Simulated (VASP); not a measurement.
Output of a VASP run:

**OSZICAR**
```
       N       E                     dE             d eps       ncg     rms          rms(c)
DAV:   1     0.112326046754E+03    0.11233E+03   -0.79391E+03  1026   0.763E+02
DAV:   2    -0.668717193427E+01   -0.11901E+03   -0.11673E+03  1194   0.231E+02
DAV:   3    -0.130910650675E+02   -0.64039E+01   -0.63953E+01  1124   0.600E+01
DAV:   4    -0.131685134266E+02   -0.77448E-01   -0.77425E-01  1252   0.676E+00
DAV:   5    -0.131695767376E+02   -0.10633E-02   -0.10633E-02  1205   0.694E-01    0.141E+01
DAV:   6    -0.126776118672E+02    0.49196E+00   -0.12236E+00  1267   0.112E+01    0.938E+00
DAV:   7    -0.126677034006E+02    0.99085E-02   -0.38840E-01  1217   0.516E+00    0.168E+00
DAV:   8    -0.126604735099E+02    0.72299E-02   -0.50500E-02  1151   0.200E+00    0.499E-01
DAV:   9    -0.126606671837E+02   -0.19367E-03   -0.43756E-03  1007   0.432E-01    0.162E-01
DAV:  10    -0.126607356066E+02   -0.68423E-04   -0.46851E-04  1324   0.116E-01    0.785E-02
DAV:  11    -0.126607767523E+02   -0.41146E-04   -0.51835E-05  1049   0.576E-02    0.368E-02
DAV:  12    -0.126607872910E+02   -0.10539E-04   -0.90849E-06  1255   0.210E-02    0.238E-02
DAV:  13    -0.126607891278E+02   -0.18367E-05   -0.35166E-06   850   0.108E-02    0.585E-03
DAV:  14    -0.126607892710E+02   -0.14322E-06   -0.26662E-07   629   0.358E-03
   1 F= -.12660789E+02 E0= -.12660789E+02  d E =-.429033E-54
```

File OUTCAR:
```
------------------------ aborting loop because EDIFF is reached ----------------------------------------
  FORCE on cell =-STRESS in cart. coord.  units (eV):
  Direction    XX          YY          ZZ          XY          YZ          ZX
  --------------------------------------------------------------------------------------
  Total      -13.0319163    -13.0319166    -12.9185081      0.0000020      0.0000000      0.0000000
  in kB     -270.4858648   -270.4858714   -268.1320052      0.0000417      0.0000000      0.0000000
  external PRESSURE =    -269.7012471 kB  Pullay stress =       0.0000000 kB
  volume of cell :       77.19
      direct lattice vectors                 reciprocal lattice vectors
     3.746315000  0.000000000  0.000000000     0.266928969  0.154111551  0.000000000
    -1.873158000  3.244404000  0.000000000     0.000000000  0.308223020  0.000000000
     0.000000000  0.000000000  6.350897000     0.000000000  0.000000000  0.157458072
  FREE ENERGIE OF THE ION-ELECTRON SYSTEM (eV)
  ---------------------------------------------------
  free  energy   TOTEN  =       -12.6607892710 eV

  energy  without entropy=      -12.6607892710  energy(sigma->0) =      -12.66078927
```
(Selected blocks of OUTCAR.)

**POSCAR**
```
SnS2
1
    3.7463150000     0.0000000000     0.0000000000
   -1.8731580000     3.2444040000     0.0000000000
    0.0000000000     0.0000000000     6.3508970000
Sn S
1 2
Direct
  0.0000000000   0.0000000000   0.0000000000
  0.3333330000   0.6666670000   0.2346500000
  0.6666670000   0.3333330000   0.7653500000
```

Problem. Reconstruct the remaining input files.

Solution. This is not unique; one that fits is the input of the run itself, PBE GGA, plane waves, VASP's PBE PAW potentials (set 64).

**INCAR**
```
# general
SYSTEM   =  SnS2
PREC     =  Accurate
ENCUT    =  180
LREAL    =  .FALSE.
LASPH    =  .TRUE.

# electronic loop
EDIFF    =  1E-6
NELM     =  100
ALGO     =  Normal
LMAXMIX  =  4

# smearing
ISMEAR   =  0
SIGMA    =  0.01

# functional
GGA      =  PE

# ions
ISIF     =  2

# output
LWAVE    =  .FALSE.
LCHARG   =  .FALSE.
```

KPOINTS:
```
kpoints
0
gamma
7 7 4
0 0 0
```

POTCAR, in this order: Sn_d S (PBE.64 set). Program: vasp_std.

At this cut-off the stress carries a Pulay error, which pulls relaxed volumes low.

The structure comes from a computed database's SnS2 entry; how it stands against other phases isn't given here. The cell was not relaxed at this level, and its volume differs by +9.3 % from the start's. The run is one of a series of settings (ENCUT = 180 against the base run), some of them coarse on purpose.
